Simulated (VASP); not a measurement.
YSb (distorted zincblende): a PBEsol single-point calculation in VASP

INCAR

```
LWAVE = .FALSE.
EDIFF = 1E-7
LREAL = .FALSE.
IBRION = -1
SIGMA = 0.02
ISIF = 2
ISMEAR = -1
NELM = 120
LASPH = .TRUE.
PREC = Accurate
NSW = 0
ENCUT = 520
LCHARG = .TRUE.
GGA = PS
LELF = .TRUE.
NBANDS = 15
```

KPOINTS

```
KPOINTS created by Atomic Simulation Environment
0
Gamma
6 6 6
0 0 0
```

POSCAR

```
Y  Sb
 1.0000000000000000
    -0.0945000000000000    3.5211999999999999    3.4592999999999998
     3.3386999999999998   -0.0277000000000000    3.3925000000000001
     3.2524000000000002    3.3681000000000001    0.0585000000000000
 Y   Sb
   1   1
Cartesian
  6.5130203000000000  3.3514700700000000  3.3935353300000002
  1.5781800300000002  1.7617985800000000  1.7219976899999998
```

VASP ran with the recommended PBE PAW datasets (16 valence electrons in the cell).

Command

```
mpirun -np 1 vasp_std
```

OSZICAR

```
N       E                     dE             d eps       ncg     rms          rms(c)
DAV:   1     0.526512459367E+02    0.52651E+02   -0.67894E+03  3360   0.921E+02
DAV:   2    -0.971656892703E+01   -0.62368E+02   -0.57823E+02  4397   0.185E+02
DAV:   3    -0.134151309764E+02   -0.36986E+01   -0.36479E+01  5496   0.336E+01
DAV:   4    -0.135468267100E+02   -0.13170E+00   -0.13163E+00  4184   0.638E+00
DAV:   5    -0.135495526265E+02   -0.27259E-02   -0.27258E-02  5267   0.853E-01    0.243E+01
DAV:   6    -0.125230610650E+02    0.10265E+01   -0.14455E+00  3885   0.601E+00    0.176E+01
DAV:   7    -0.124796934392E+02    0.43368E-01   -0.94185E-01  4528   0.487E+00    0.404E+00
DAV:   8    -0.124478272062E+02    0.31866E-01   -0.30129E-01  3808   0.307E+00    0.720E-01
DAV:   9    -0.124431215804E+02    0.47056E-02   -0.15038E-02  3738   0.826E-01    0.259E-01
DAV:  10    -0.124426043730E+02    0.51721E-03   -0.34853E-03  4361   0.323E-01    0.236E-01
DAV:  11    -0.124426080520E+02   -0.36790E-05   -0.31544E-04  3696   0.149E-01    0.106E-01
DAV:  12    -0.124425962525E+02    0.11800E-04   -0.17593E-05  5118   0.287E-02    0.316E-02
DAV:  13    -0.124425931421E+02    0.31104E-05   -0.33277E-05  4374   0.329E-02    0.110E-02
DAV:  14    -0.124425928810E+02    0.26102E-06   -0.32804E-06  4123   0.111E-02    0.893E-03
DAV:  15    -0.124425923576E+02    0.52346E-06   -0.55775E-07  4277   0.536E-03    0.222E-03
DAV:  16    -0.124425924082E+02   -0.50590E-07   -0.40869E-08  1988   0.150E-03
   1 F= -.12442592E+02 E0= -.12442592E+02  d E =-.990693E-13
```

From OUTCAR

```
k-points           NKPTS =    112   k-points in BZ     NKDIM =    112   number of bands    NBANDS=     15

   NELECT =      16.0000    total number of electrons

   dimension x,y,z NGX =    40 NGY =   36 NGZ =   36
   dimension x,y,z NGXF=    80 NGYF=   72 NGZF=   72

  energy-cutoff  :      520.00
  volume of cell :       78.46
      direct lattice vectors                 reciprocal lattice vectors
    -0.094500000  3.521200000  3.459300000    -0.145659909  0.138146827  0.144477938
     3.338700000 -0.027700000  3.392500000     0.145881414 -0.143475958  0.150028427
     3.252400000  3.368100000  0.058500000     0.153480771  0.151296906 -0.149811445

 k-points in reciprocal lattice and weights: KPOINTS created by Atomic Simulation Env
   0.00000000  0.00000000  0.00000000       0.005
   0.16666667 -0.00000000  0.00000000       0.009
   0.33333333 -0.00000000 -0.00000000       0.009
   0.50000000 -0.00000000 -0.00000000       0.005
   0.00000000  0.16666667  0.00000000       0.009
   0.16666667  0.16666667  0.00000000       0.009
   0.33333333  0.16666667  0.00000000       0.009
   0.50000000  0.16666667  0.00000000       0.009
   ...

 E-fermi :   2.5673

 k-point     1 :       0.0000    0.0000    0.0000
  band No.  band energies     occupation
      1     -40.1973      2.00000
      2     -20.2064      2.00000
      3     -20.2024      2.00000
      4     -20.1956      2.00000
      5      -6.1671      2.00000
      6       1.1967      2.00000
      7       1.3446      2.00000
      8       1.4537      2.00000
      9       4.6284      0.00000
     10       4.7506      0.00000
     11       4.8513      0.00000
     12       8.0459      0.00000
     13       8.3924      0.00000
     14       8.4841      0.00000
     15       8.9504      0.00000

 k-point     2 :       0.1667   -0.0000    0.0000
  band No.  band energies     occupation
      1     -40.1969      2.00000
      2     -20.2141      2.00000
      3     -20.2051      2.00000
      4     -20.1981      2.00000
      5      -6.0322      2.00000
      6       0.7975      2.00000
      7       1.4125      2.00000
      8       1.5195      2.00000
      9       4.5738      0.00000
     10       4.6952      0.00000
     11       5.5698      0.00000
     12       7.0352      0.00000
     13       8.1010      0.00000
     14       8.2002      0.00000
     15       8.7831      0.00000

 k-point     3 :       0.3333   -0.0000   -0.0000
  band No.  band energies     occupation
      1     -40.1962      2.00000
      2     -20.2339      2.00000
      3     -20.2075      2.00000
      4     -20.2016      2.00000
      5      -5.7425      2.00000
      6       0.2258      2.00000
      7       1.5567      2.00000
      8       1.6287      2.00000
      9       4.6495      0.00000
     10       4.7661      0.00000
     11       5.4073      0.00000
     12       6.6318      0.00000
     13       7.1354      0.00000
     14       7.3674      0.00000
     15       9.0165      0.00000

 k-point     4 :       0.5000   -0.0000   -0.0000
  band No.  band energies     occupation
      1     -40.1958      2.00000
      2     -20.2439      2.00000
      3     -20.2085      2.00000
      4     -20.2031      2.00000
      5      -5.5858      2.00000
      6       0.0040      2.00000
      7       1.6172      2.00000
      8       1.6683      2.00000
      9       4.7366      0.00000
     10       4.9135      0.00000
     11       5.0339      0.00000
     12       6.4354      0.00000
     13       6.5350      0.00000
     14       6.9338      0.00000
     15      10.2452      0.00000

 k-point     5 :       0.0000    0.1667    0.0000
  band No.  band energies     occupation
      1     -40.1968      2.00000
      2     -20.2134      2.00000
      3     -20.2064      2.00000
      4     -20.1995      2.00000
      5      -6.0205      2.00000
      6       0.8539      2.00000
      7       1.3384      2.00000
      8       1.5275      2.00000
      9       4.5391      0.00000
     10       4.6737      0.00000
     11       5.5937      0.00000
     12       7.1550      0.00000
     13       8.0506      0.00000
     14       8.2892      0.00000
     15       8.7841      0.00000

 k-point     6 :       0.1667    0.1667    0.0000
  band No.  band energies     occupation
      1     -40.1967      2.00000
      2     -20.2147      2.00000
      3     -20.2102      2.00000
      4     -20.1994      2.00000
      5      -5.9715      2.00000
      6       0.7754      2.00000
      7       1.3177      2.00000
      8       1.5654      2.00000
      9       4.2198      0.00000
     10       4.8572      0.00000
     11       5.9049      0.00000
     12       7.3848      0.00000
     13       7.6477      0.00000
     14       7.8541      0.00000
     15       8.6374      0.00000

 k-point     7 :       0.3333    0.1667    0.0000
  band No.  band energies     occupation
      1     -40.1960      2.00000
      2     -20.2306      2.00000
      3     -20.2121      2.00000
      4     -20.2031      2.00000
      5      -5.7292      2.00000
      6       0.3374      2.00000
      7       1.4162      2.00000
      8       1.6893      2.00000
      9       4.0515      0.00000
     10       4.9963      0.00000
     11       5.6649      0.00000
     12       6.8007      0.00000
     13       7.1359      0.00000
     14       7.4801      0.00000
     15       8.9888      0.00000

 k-point     8 :       0.5000    0.1667    0.0000
  band No.  band energies     occupation
      1     -40.1956      2.00000
      2     -20.2421      2.00000
      3     -20.2140      2.00000
      4     -20.2065      2.00000
      5      -5.5241      2.00000
      6       0.1615      2.00000
      7       1.3279      2.00000
      8       1.7594      2.00000
      9       4.1962      0.00000
     10       4.8513      0.00000
     11       5.0432      0.00000
     12       6.4848      0.00000
     13       6.6302      0.00000
     14       7.5939      0.00000
     15      10.0849      0.00000

 k-point     9 :      -0.3333    0.1667   -0.0000
  band No.  band energies     occupation
      1     -40.1957      2.00000
      2     -20.2371      2.00000
      3     -20.2145      2.00000
      4     -20.2060      2.00000
      5      -5.5814      2.00000
      6       0.2687      2.00000
      7       1.2599      2.00000
      8       1.7330      2.00000
      9       4.5175      0.00000
     10       4.6045      0.00000
     11       5.0049      0.00000
     12       6.4067      0.00000
     13       7.2208      0.00000
     14       7.6176      0.00000
     15       9.3761      0.00000

 k-point    10 :      -0.1667    0.1667    0.0000
  band No.  band energies     occupation
      1     -40.1964      2.00000
      2     -20.2219      2.00000
      3     -20.2110      2.00000
      4     -20.2031      2.00000
      5      -5.8348      2.00000
      6       0.5335      2.00000
      7       1.3411      2.00000
      8       1.6216      2.00000
      9       4.4254      0.00000
     10       4.7617      0.00000
     11       5.7520      0.00000
     12       6.4844      0.00000
     13       7.4205      0.00000
     14       8.2005      0.00000
     15       8.7990      0.00000

 k-point    11 :       0.0000    0.3333   -0.0000
  band No.  band energies     occupation
      1     -40.1959      2.00000
      2     -20.2356      2.00000
      3     -20.2102      2.00000
      4     -20.2032      2.00000
      5      -5.7059      2.00000
      6       0.2836      2.00000
      7       1.4617      2.00000
      8       1.6691      2.00000
      9       4.5866      0.00000
     10       4.7652      0.00000
     11       5.3988      0.00000
     12       6.6376      0.00000
     13       7.0104      0.00000
     14       7.3426      0.00000
     15       9.1674      0.00000

 k-point    12 :       0.1667    0.3333    0.0000
  band No.  band energies     occupation
      1     -40.1959      2.00000
      2     -20.2326      2.00000
      3     -20.2138      2.00000
      4     -20.2035      2.00000
      5      -5.7039      2.00000
      6       0.3448      2.00000
      7       1.4042      2.00000
      8       1.7061      2.00000
      9       3.9967      0.00000
     10       4.9940      0.00000
     11       5.7527      0.00000
     12       6.8317      0.00000
     13       7.0465      0.00000
     14       7.3725      0.00000
     15       8.9316      0.00000

 k-point    13 :       0.3333    0.3333    0.0000
  band No.  band energies     occupation
      1     -40.1955      2.00000
      2     -20.2384      2.00000
      3     -20.2189      2.00000
      4     -20.2063      2.00000
      5      -5.5503      2.00000
      6       0.1242      2.00000
      7       1.5991      2.00000
      8       1.8644      2.00000
      9       3.4898      0.00000
     10       5.1549      0.00000
     11       5.6342      0.00000
     12       6.0659      0.00000
     13       6.3190      0.00000
     14       7.9980      0.00000
     15       9.3633      0.00000

 ...

  Total        0.6521887      0.6624793      0.6921620      0.4505844     -0.9707413     -0.3730883
  in kB       13.3185657     13.5287134     14.1348751      9.2015366    -19.8238373     -7.6189618
  external PRESSURE =      13.6607181 kB  Pullay stress =       0.0000000 kB

 POSITION                                       TOTAL-FORCE (eV/Angst)
 -----------------------------------------------------------------------------------
      6.51302      3.35147      3.39354         0.542772      0.228678     -0.262191
      1.57818      1.76180      1.72200        -0.542772     -0.228678      0.262191
 -----------------------------------------------------------------------------------
    total drift:                                0.000443      0.000299      0.000256

  FREE ENERGIE OF THE ION-ELECTRON SYSTEM (eV)
  ---------------------------------------------------
  free  energy   TOTEN  =       -12.4425924082 eV

  energy  without entropy=      -12.4425924082  energy(sigma->0) =      -12.44259241
```

```yaml
gap_between_bands_v_and_c_on_the_k_mesh: 1.15 eV
least_direct_gap_on_the_k_mesh: 1.17 eV
pressure: 1.4 GPa
largest_force: 0.64 eV/Å
```

Band v is the last that the valence electrons fill when counted band by band, and c is the next.

The run took about 2.1 min on one core of a shared host (Intel Xeon Platinum 8488C) and held 0.33 GiB at most.
